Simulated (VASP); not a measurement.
Calculation: PBEsol GGA, VASP's PBE PAW potentials (set 64) (plane waves; VASP).

Input for VASP

**POSCAR**
```
Mg2Ge
1
   -0.0000000000     2.9432288124     2.9432288124
    2.9432288124    -0.0000000000     2.9432288124
    2.9432288124     2.9432288124     0.0000000000
Mg Ge
2 1
Direct
  0.2500000000   0.2500000000   0.2500000000
  0.7500000000   0.7500000000   0.7500000000
  0.0000000000   0.0000000000   0.0000000000
```

File KPOINTS:
```
Automatic mesh
0
Gamma
9 9 9
0 0 0
```

INCAR:
```
SYSTEM = Mg2Ge
PREC = Accurate; ENCUT = 500; LREAL = .FALSE.
LASPH = .TRUE.
EDIFF = 1E-6; NELM = 100; ALGO = Normal
LMAXMIX = 4
ISMEAR = 1; SIGMA = 0.1
GGA = PS
IBRION = 2; NSW = 40; ISIF = 3
EDIFFG = -0.02; PSTRESS = 200
LWAVE = .FALSE.; LCHARG = .FALSE.
```

POTCAR, in this order: Mg Ge_d (PBE.64 set). Program: vasp_std.

What VASP printed:

**OUTCAR**
```
 ion  position               nearest neighbor table
   1  0.250  0.250  0.250-   3 2.55   3 2.55   3 2.55   3 2.55   2 2.94   2 2.94   2 2.94   2 2.94
                             2 2.94   2 2.94
   2  0.750  0.750  0.750-   3 2.55   3 2.55   3 2.55   3 2.55   1 2.94   1 2.94   1 2.94   1 2.94
                             1 2.94   1 2.94
   3  0.000  0.000  0.000-   2 2.55   2 2.55   2 2.55   1 2.55   1 2.55   1 2.55   2 2.55   1 2.55
  LATTYP: Found a face centered cubic cell.
 ALAT       =     5.8864576248
 Subroutine PRICEL returns:
 Original cell was already a primitive cell.
 Subroutine GETGRP returns: Found 48 space group operations
The static configuration has the point symmetry O_h .
The dynamic configuration has the point symmetry O_h .
 Subroutine INISYM returns: Found 48 space group operations
 Subroutine IBZKPT returns following result:
 Found     35 irreducible k-points:

 Following reciprocal coordinates:
            Coordinates               Weight
  0.000000  0.000000  0.000000      1.000000
  0.111111  0.000000  0.000000      8.000000
  0.222222  0.000000  0.000000      8.000000
  0.333333  0.000000  0.000000      8.000000
  0.444444  0.000000  0.000000      8.000000
  0.111111  0.111111  0.000000      6.000000
  0.222222  0.111111  0.000000     24.000000
  0.333333  0.111111  0.000000     24.000000
  0.444444  0.111111  0.000000     24.000000
 -0.444444  0.111111  0.000000     24.000000
 -0.333333  0.111111  0.000000     24.000000
 -0.222222  0.111111  0.000000     24.000000
 -0.111111  0.111111  0.000000     12.000000
  0.222222  0.222222  0.000000      6.000000
  0.333333  0.222222  0.000000     24.000000
  0.444444  0.222222  0.000000     24.000000
 -0.444444  0.222222  0.000000     24.000000
 -0.333333  0.222222  0.000000     24.000000
 -0.222222  0.222222  0.000000     12.000000
  0.333333  0.333333  0.000000      6.000000
  0.444444  0.333333  0.000000     24.000000
 -0.444444  0.333333  0.000000     24.000000
 -0.333333  0.333333  0.000000     12.000000
  0.444444  0.444444  0.000000      6.000000
 -0.444444  0.444444  0.000000     12.000000
  0.333333  0.222222  0.111111     24.000000
  0.444444  0.222222  0.111111     48.000000
 -0.444444  0.222222  0.111111     48.000000
  0.444444  0.333333  0.111111     24.000000
 -0.444444  0.333333  0.111111     48.000000
 -0.333333  0.333333  0.111111     48.000000
 -0.222222  0.333333  0.111111     24.000000
 -0.444444  0.444444  0.111111     24.000000
 -0.333333  0.444444  0.111111     24.000000
 -0.333333  0.444444  0.222222     24.000000
   k-points           NKPTS =     35   k-points in BZ     NKDIM =     35   number of bands    NBANDS=     13
   number of dos      NEDOS =    301   number of ions     NIONS =      3
   total plane-waves  NPLWV =  27000
   dimension x,y,z NGX =    30 NGY =   30 NGZ =   30
   dimension x,y,z NGXF=    60 NGYF=   60 NGZF=   60
   ions per type =               2   1
   PREC   = accura    normal or accurate (medium, high low for compatibility)
   ISTART =      0    job   : 0-new  1-cont  2-samecut
   ICHARG =      2    charge: 1-file 2-atom 10-const
   ISPIN  =      1    spin polarized calculation?
   LNONCOLLINEAR =      F non collinear calculations
   LSORBIT =      F    spin-orbit coupling
   INIWAV =      1    electr: 0-lowe 1-rand  2-diag
   ENCUT  =  500.0 eV  36.75 Ry    6.06 a.u.   7.59  7.59  7.59*2*pi/ulx,y,z
   NELM   =    100;   NELMIN=  2; NELMDL= -5     # of ELM steps
   EDIFF  = 0.1E-05   stopping-criterion for ELM
   LREAL  =      F    real-space projection
   NLSPLINE    = F    spline interpolate recip. space projectors
   LMAXMIX     =    4 max onsite mixed and CHGCAR
   VOSKOWN=      0    Vosko Wilk Nusair interpolation
   EDIFFG = -.2E-01   stopping-criterion for IOM
...
```

**OSZICAR**
```
       N       E                     dE             d eps       ncg     rms          rms(c)
DAV:   1     0.836213004156E+02    0.83621E+02   -0.91664E+03   955   0.250E+03
DAV:   2     0.908373989027E+00   -0.82713E+02   -0.80238E+02   960   0.451E+02
DAV:   3    -0.887789283317E+01   -0.97863E+01   -0.97114E+01  1100   0.995E+01
DAV:   4    -0.912358681767E+01   -0.24569E+00   -0.24560E+00  1060   0.170E+01
DAV:   5    -0.912844887521E+01   -0.48621E-02   -0.48619E-02  1115   0.261E+00    0.385E+00
DAV:   6    -0.868420569916E+01    0.44424E+00   -0.49262E-01  1110   0.384E+00    0.206E+00
DAV:   7    -0.856540376611E+01    0.11880E+00   -0.31261E-01  1105   0.410E+00    0.474E-01
DAV:   8    -0.856359620712E+01    0.18076E-02   -0.16068E-02  1120   0.209E+00    0.127E-01
DAV:   9    -0.856332400112E+01    0.27221E-03   -0.12151E-03  1095   0.607E-01    0.411E-02
DAV:  10    -0.856328850423E+01    0.35497E-04   -0.12688E-04  1040   0.112E-01    0.621E-03
DAV:  11    -0.856328961956E+01   -0.11153E-05   -0.10842E-05  1135   0.446E-02    0.539E-03
DAV:  12    -0.856328866413E+01    0.95544E-06   -0.44958E-06  1105   0.171E-02
   1 F= -.21979504E+01 E0= -.21978501E+01  d E =-.219795E+01
```

File OUTCAR:
```
------------------------ aborting loop because EDIFF is reached ----------------------------------------
  FORCE on cell =-STRESS in cart. coord.  units (eV):
  Direction    XX          YY          ZZ          XY          YZ          ZX
  --------------------------------------------------------------------------------------
  Total        6.3101910      6.3101910      6.3101910      0.0000000     -0.0000000      0.0000000
  in kB      198.2672647    198.2672647    198.2672647      0.0000000     -0.0000000      0.0000000
  external PRESSURE =      -1.7327353 kB  Pullay stress =     200.0000000 kB
  volume of cell :       50.99
      direct lattice vectors                 reciprocal lattice vectors
     0.000000000  2.943228812  2.943228812    -0.169881457  0.169881457  0.169881457
     2.943228812  0.000000000  2.943228812     0.169881457 -0.169881457  0.169881457
     2.943228812  2.943228812  0.000000000     0.169881457  0.169881457 -0.169881457
  FREE ENERGIE OF THE ION-ELECTRON SYSTEM (eV)
  ---------------------------------------------------
  free  energy   TOTEN  =        -8.5632886641 eV

  energy  without entropy=       -8.5629877631  energy(sigma->0) =       -8.56318836
  enthalpy is  TOTEN    =        -2.1979503972 eV   P V=        6.3653382670

 reached required accuracy - stopping structural energy minimisation
```
(Selected blocks of OUTCAR.)

**OUTCAR**
```
 val. band max:        4.9921674474   @ k =  -0.1111   0.1111   0.0000

 cond. band min:       5.0567379411   @ k =   0.0000   0.0000   0.0000


 Fermi energy:         5.0231638680

 k-point     1 :       0.0000    0.0000    0.0000
  band No.  band energies     occupation
      1     -18.5490      2.00000
      2     -18.5490      2.00000
      3     -18.5490      2.00000
      4     -18.5159      2.00000
      5     -18.5159      2.00000
      6      -5.8553      2.00000
      7       5.0567      0.46569
      8       5.0567      0.46560
      9       5.0567      0.46560
     10       7.5030      0.00000
     11       8.4838      0.00000
     12       8.4838      0.00000
     13       8.4838      0.00000

 k-point     2 :       0.1111    0.0000    0.0000
  band No.  band energies     occupation
      1     -18.5490      2.00000
      2     -18.5487      2.00000
      3     -18.5487      2.00000
      4     -18.5159      2.00000
      5     -18.5159      2.00000
      6      -5.7230      2.00000
      7       3.9033      2.00000
      8       4.9187      2.05834
      9       4.9187      2.05833
     10       7.8477      0.00000
     11       8.7469      0.00000
     12       8.7469      0.00000
     13       9.1667      0.00000

 k-point     3 :       0.2222    0.0000    0.0000
  band No.  band energies     occupation
      1     -18.5490      2.00000
      2     -18.5479      2.00000
      3     -18.5479      2.00000
      4     -18.5157      2.00000
      5     -18.5157      2.00000
      6      -5.3413      2.00000
      7       2.1416      2.00000
      8       4.6412      2.00000
      9       4.6412      2.00000
     10       7.6219      0.00000
     11       8.9111      0.00000
     12       8.9111      0.00000
     13      10.6933      0.00000

 k-point     4 :       0.3333    0.0000    0.0000
  band No.  band energies     occupation
      1     -18.5488      2.00000
      2     -18.5469      2.00000
      3     -18.5469      2.00000
...
```

The compound is Mg2Ge in the antifluorite structure. It was relaxed first under an external pressure of 20 GPa.
